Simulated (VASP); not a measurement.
These are PBE GGA, VASP's PBE PAW potentials (set 64) (plane waves; VASP 6.6.1) values and carry that method's errors.

Input for VASP

POSCAR:
```
SbSi63
1
   10.9370747000     0.0000000000     0.0000000000
    0.0000000000    10.9370747000     0.0000000000
    0.0000000000     0.0000000000    10.9370747000
Si Sb
63 1
Direct
  0.4999701741   0.0000381240   0.0000270117
  0.6252783345   0.1241213213   0.1244184547
  0.7501274705   0.2496672542   0.0000874073
  0.8760214696   0.3747520913   0.1243073231
  0.7500921473   0.9999599858   0.2498575157
  0.8761126424   0.1241398913   0.3747857436
  0.9999384981   0.9998655645   0.9997528351
  0.1251182182   0.1251213533   0.1252050204
  0.2499795381   0.2498832979   0.0000036310
  0.3751670426   0.3751379130   0.1246623037
  0.4999397817   0.4998347451   0.9999829752
  0.6250351066   0.6250700589   0.1242667882
  0.7500877545   0.7500652491   0.9997715203
  0.8749728116   0.8750141055   0.1252189658
  0.2499732858   0.0001412098   0.2498862755
  0.3752319946   0.1246579161   0.3752548150
  0.4989553152   0.2476053701   0.2475074877
  0.6356224595   0.3652386005   0.3652148726
  0.7528693019   0.5016168576   0.2471799421
  0.8758656876   0.6252245792   0.3753527865
  0.4999469432   0.9999739289   0.4997663874
  0.6249310638   0.1243419967   0.6250627369
  0.7528609545   0.2471867975   0.5013561630
  0.8759958970   0.3750250286   0.6251874990
  0.7500257540   0.9999502008   0.7499422541
  0.8749685724   0.1251321512   0.8750473775
  0.9998040734   0.4999257757   0.0001694636
  0.1240154018   0.6253481957   0.1242893142
  0.2497406675   0.7501852257   0.0001189209
  0.3747205938   0.8762655404   0.1242549436
  0.0000607511   0.2499082024   0.2498150132
  0.1244808223   0.3751893073   0.3751860699
  0.2473907115   0.4987024273   0.2472296052
  0.3648377472   0.6357561281   0.3648498691
  0.5015950944   0.7529318216   0.2469949470
  0.6251477477   0.8758046990   0.3753634209
  0.9997556869   0.9998775560   0.4998109131
  0.1239338542   0.1239091207   0.6254216638
  0.2471822232   0.2472627196   0.4987375358
  0.3637825116   0.3644476943   0.6366706869
  0.6355070342   0.6353677742   0.6363544051
  0.7524565901   0.7523831512   0.4989102600
  0.8758814161   0.8760891200   0.6254227217
  0.2498839360   0.9999989981   0.7499915593
  0.3747078824   0.1239913797   0.8763506797
  0.5013290576   0.2470970633   0.7528937282
  0.6250685339   0.3749406726   0.8761722176
  0.7530105705   0.4982717522   0.7530469164
  0.8762452183   0.6254477896   0.8763222009
  0.0000338950   0.7501321856   0.2498228650
  0.1240365116   0.8763207057   0.3748258417
  0.9999892627   0.4998862871   0.4997672452
  0.1240894003   0.6251934820   0.6250063045
  0.2471115590   0.7529453827   0.5012752623
  0.3751064034   0.8759241775   0.6251235539
  0.0001119708   0.2497637686   0.7500575891
  0.1237881252   0.3747374165   0.8765820899
  0.2466530377   0.5017606889   0.7532822668
  0.3750714642   0.6252483297   0.8762925967
  0.4985512269   0.7528877433   0.7529438064
  0.6253800066   0.8763359559   0.8763340577
  0.9998373236   0.7501375350   0.7499314655
  0.1251283703   0.8750111541   0.8750486331
  0.4993250979   0.4999114806   0.5009292730
```

**INCAR**
```
ALGO=Fast
EDIFF=1E-6
ENCUT=400
GGA=PE
ISMEAR=0
ISPIN=2
ISYM=0
LASPH=.TRUE.
LCHARG=.FALSE.
LHYPERFINE=.TRUE.
LMAXMIX=4
LORBIT=11
LREAL=Auto
LWAVE=.TRUE.
MAGMOM=64*0.0156
NELECT=255.0
NELM=100
NELMIN=4
NUPDOWN=1
PREC=Normal
SIGMA=0.05
SYSTEM=SbSi63
```

KPOINTS:
```
K-points
0
G
1 1 1
```

POTCAR, in this order: Si Sb (PBE.64 set). Program: vasp_gam. Read from the step before: WAVECAR.

What VASP printed:

File OSZICAR:
```
       N       E                     dE             d eps       ncg     rms          rms(c)
DAV:   1    -0.350344466565E+03   -0.35034E+03   -0.19784E-05   920   0.118E-02    0.430E-03
RMM:   2    -0.350344465156E+03    0.14086E-05   -0.51926E-06   588   0.475E-03    0.155E-03
RMM:   3    -0.350344464934E+03    0.22183E-06   -0.41750E-06   548   0.279E-03    0.133E-03
RMM:   4    -0.350344464995E+03   -0.60951E-07   -0.50857E-07   407   0.145E-03
   1 F= -.35034446E+03 E0= -.35032657E+03  d E =-.357824E-01  mag=     1.0000
```

File OUTCAR:
```
------------------------ aborting loop because EDIFF is reached ----------------------------------------
  FORCE on cell =-STRESS in cart. coord.  units (eV):
  Direction    XX          YY          ZZ          XY          YZ          ZX
  --------------------------------------------------------------------------------------
  Total       -6.5628938     -6.5485247     -6.4643933     -1.2326904     -0.3997400     -0.6527463
  in kB       -8.0371565     -8.0195595     -7.9165292     -1.5095971     -0.4895360     -0.7993767
  external PRESSURE =      -7.9910817 kB  Pullay stress =       0.0000000 kB
  volume of cell :     1308.29
      direct lattice vectors                 reciprocal lattice vectors
    10.937074700  0.000000000  0.000000000     0.091432127  0.000000000  0.000000000
     0.000000000 10.937074700  0.000000000     0.000000000  0.091432127  0.000000000
     0.000000000  0.000000000 10.937074700     0.000000000  0.000000000  0.091432127
 POSITION                                       TOTAL-FORCE (eV/Angst)
 -----------------------------------------------------------------------------------
      5.46821      0.00042      0.00030        -0.004534     -0.000486      0.006844
      6.83872      1.35752      1.36077         0.026359     -0.000234     -0.002605
      8.20420      2.73063      0.00096         0.007167     -0.007352     -0.009762
      9.58111      4.09869      1.35956        -0.002975     -0.018707      0.004896
      8.20381     10.93664      2.73271         0.014079     -0.011447     -0.011873
      9.58211      1.35773      4.09906         0.004665     -0.000013     -0.015808
     10.93640     10.93560     10.93437         0.000711      0.001362      0.000424
      1.36843      1.36846      1.36938        -0.005846     -0.003782     -0.008762
      2.73404      2.73299      0.00004        -0.019105     -0.012272      0.009673
      4.10323      4.10291      1.36344        -0.001076     -0.006999     -0.000230
      5.46788      5.46673     10.93689        -0.004281     -0.002320     -0.000814
      6.83606      6.83644      1.35912         0.012672      0.008582      0.002670
      8.20377      8.20352     10.93458         0.009833      0.014110      0.013850
      9.56964      9.57009      1.36953         0.006934      0.006011     -0.006336
      2.73398      0.00154      2.73302        -0.014785      0.009925     -0.011456
      4.10394      1.36339      4.10419        -0.007769      0.000067     -0.001064
      5.45711      2.70808      2.70701         0.001775     -0.010055     -0.009946
      6.95185      3.99464      3.99438         0.002944     -0.012910     -0.002262
      8.23419      5.48622      2.70343        -0.007439     -0.017277      0.000560
      9.57941      6.83813      4.10526         0.001099      0.001766     -0.006930
      5.46796     10.93679      5.46598        -0.002439      0.001895     -0.002413
      6.83492      1.35994      6.83636         0.006628      0.002047      0.006567
      8.23410      2.70350      5.48337        -0.000482      0.000018     -0.019649
      9.58083      4.10168      6.83772         0.002095     -0.000059      0.008104
      8.20309     10.93653      8.20217         0.006379      0.015077      0.012086
      9.56960      1.36858      9.57046         0.009191     -0.006544      0.008964
     10.93493      5.46773      0.00185         0.000215     -0.001702      0.005321
      1.35637      6.83948      1.35936        -0.000906      0.022602     -0.000092
      2.73143      8.20483      0.00130        -0.006278      0.007045     -0.010634
      4.09835      9.58378      1.35899        -0.017677      0.004821     -0.001525
      0.00066      2.73326      2.73225         0.009028     -0.014922     -0.012874
      1.36146      4.10347      4.10344        -0.002664     -0.007279     -0.001015
      2.70573      5.45435      2.70397        -0.003776      0.017262     -0.001987
      3.99026      6.95331      3.99039        -0.017977      0.012932     -0.014563
      5.48598      8.23487      2.70140        -0.023439     -0.007234      0.004319
      6.83729      9.57874      4.10538         0.004215      0.002206     -0.006540
     10.93440     10.93574      5.46647        -0.000432      0.001865     -0.005791
      1.35547      1.35520      6.84028        -0.004532     -0.003124      0.021705
      2.70345      2.70433      5.45473        -0.013270     -0.013855      0.009647
      3.97872      3.98599      6.96331         0.005944      0.000881     -0.010780
      6.95059      6.94906      6.95986         0.007069      0.006398      0.002695
      8.22967      8.22887      5.45662         0.010734      0.012613     -0.001088
      9.57958      9.58185      6.84030         0.005567      0.005822      0.026908
      2.73300     10.93706      8.20271        -0.012363     -0.012173      0.011996
      4.09821      1.35610      9.58471        -0.013745      0.002819      0.004704
      5.48307      2.70252      8.23445        -0.017150     -0.008570      0.002098
      6.83642      4.10075      9.58276         0.005408     -0.001167     -0.000904
      8.23573      5.44964      8.23613         0.000997      0.023872     -0.001920
      9.58356      6.84057      9.58440         0.002440      0.014240      0.002347
      0.00037      8.20425      2.73233        -0.009822      0.013363     -0.007827
      1.35660      9.58439      4.09950        -0.004168      0.005164     -0.018130
     10.93696      5.46729      5.46599         0.000324     -0.003402      0.000991
      1.35718      6.83779      6.83574         0.008697      0.000428      0.014092
      2.70268      8.23502      5.48248         0.002620     -0.004367     -0.020231
      4.10257      9.58005      6.83702         0.001421      0.001789      0.010981
      0.00122      2.73168      8.20344        -0.012281     -0.008708      0.010004
      1.35388      4.09853      9.58724         0.002740     -0.012138      0.002815
      2.69766      5.48779      8.23870        -0.001907     -0.026505     -0.000987
      4.10218      6.83839      9.58408        -0.003529      0.000733     -0.003496
      5.45269      8.23439      8.23500         0.014658      0.003748      0.004156
      6.83983      9.58455      9.58453         0.020136      0.000821      0.004259
     10.93530      8.20431      8.20206         0.013899      0.010279      0.011735
      1.36854      9.57006      9.57047        -0.005825      0.005777      0.004384
      5.46116      5.46757      5.47870         0.013831     -0.002739      0.000500
 -----------------------------------------------------------------------------------
    total drift:                               -0.035447     -0.004770      0.016761
  FREE ENERGIE OF THE ION-ELECTRON SYSTEM (eV)
  ---------------------------------------------------
  free  energy   TOTEN  =      -350.3444649954 eV

  energy  without entropy=     -350.3086825983  energy(sigma->0) =     -350.32657380

 total charge

# of ion       s       p       d       tot
------------------------------------------
    1        0.737   0.949   0.000   1.686
    2        0.737   0.943   0.000   1.681
    3        0.737   0.939   0.000   1.676
    4        0.737   0.944   0.000   1.681
    5        0.737   0.939   0.000   1.676
    6        0.737   0.944   0.000   1.681
    7        0.737   0.937   0.000   1.674
    8        0.737   0.938   0.000   1.676
    9        0.737   0.939   0.000   1.676
   10        0.737   0.941   0.000   1.678
   11        0.737   0.943   0.000   1.680
   12        0.737   0.941   0.000   1.678
   13        0.737   0.939   0.000   1.676
   14        0.737   0.939   0.000   1.676
   15        0.737   0.939   0.000   1.676
   16        0.737   0.941   0.000   1.678
   17        0.737   0.945   0.000   1.682
   18        0.750   0.922   0.000   1.672
   19        0.738   0.944   0.000   1.682
   20        0.737   0.941   0.000   1.678
...
```
(Selected blocks of OUTCAR.)

The cell is charged, with a uniform compensating background. Its energy has no correction for the periodic images, and its pressure depends on the zero chosen for the potential.  The supercell is sampled at Γ alone, which is coarse: total energies, pressure and levels can be off, energies of defects by several tenths of an eV.

The cell is a supercell with a defect, built from Si (diamond): Sb_Si, charge +2. Sb is a shallow donor, so only the first electron comes from the donor. The second leaves a hole in silicon's valence band, spread over the whole cell, and not a localised +2 state of the defect.
